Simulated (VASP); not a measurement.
Input:

```xyz
4
Lattice="4.4524 2.4699 2.4699 2.4699 4.4524 2.4699 2.4699 2.4699 4.4524" Properties=species:S:1:pos:R:3 pbc="T T T"
Fe     0.0000     0.0000     0.0000
Fe     4.6961     4.6961     4.6961
O      2.3480     2.3480     2.3480
O      7.0441     7.0441     7.0441
```
Starting moments (μB, in the order of the record's atoms Fe Fe O O): 3.3 -3.3 0.0 0.0.

The numbers are results of PBEsol GGA, VASP's PBE PAW potentials (set 64) (plane waves; VASP 6.6.1), not measurements. Run with 520 eV cut-off, 14×14×14 Γ-centred mesh, tetrahedra with Blöchl corrections, potentials Fe O.

Problem. Estimate the cell moment, energy per atom (σ→0), band gap (on the k-mesh) with the smallest direct gap where there is one.

Solution. 
The band gap (on the k-mesh) is none (metal, semimetal or under 0.01 eV), the cell moment is 0.00 μB and the energy per atom (σ→0) is -7.971 eV/atom.

Problem. Give the moment on each site (PAW-sphere projection).

Solution. 
```json
[
 {"site": "Fe1", "moment (μB)": "3.33"},
 {"site": "Fe2", "moment (μB)": "-3.33"},
 {"site": "O3", "moment (μB)": "0.00"},
 {"site": "O4", "moment (μB)": "0.00"}
]
```

The compound is FeO in the rock salt, AFM-II order structure. It was relaxed first, which changed the volume by -9 %.
